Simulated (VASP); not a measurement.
Data:

```
CdI2
1.0
    2.12184    -3.67514     0.00000
    2.12184     3.67514     0.00000
    0.00000     0.00000     7.40816
Cd I
1 2
Direct
  0.00000   0.00000   0.00000
  0.33333   0.66667   0.23677
  0.66667   0.33333   0.76323
```

Calculation: PBE GGA, VASP's PBE PAW potentials (set 64) (plane waves; VASP). Settings: 480 eV cut-off, 6×6×4 Γ-centred mesh, Gaussian smearing of 0.050 eV, potentials Cd I.

Without a dispersion term in the relaxation, distances and binding between the weakly bound layers, chains or molecules are unreliable, and so is what depends on them.

Q: Give the stress tensor in GPa (positive for a compressed cell).

A: 
```
1.11  0.00  0.00
0.00  1.11  0.00
0.00  0.00  0.29
```
The pressure is its mean diagonal, 0.84 GPa.

The compound is CdI2 in the 1T layered structure. This cell was strained or had an atom moved on purpose. Symmetry was kept, so distortions that lower it aren't found.
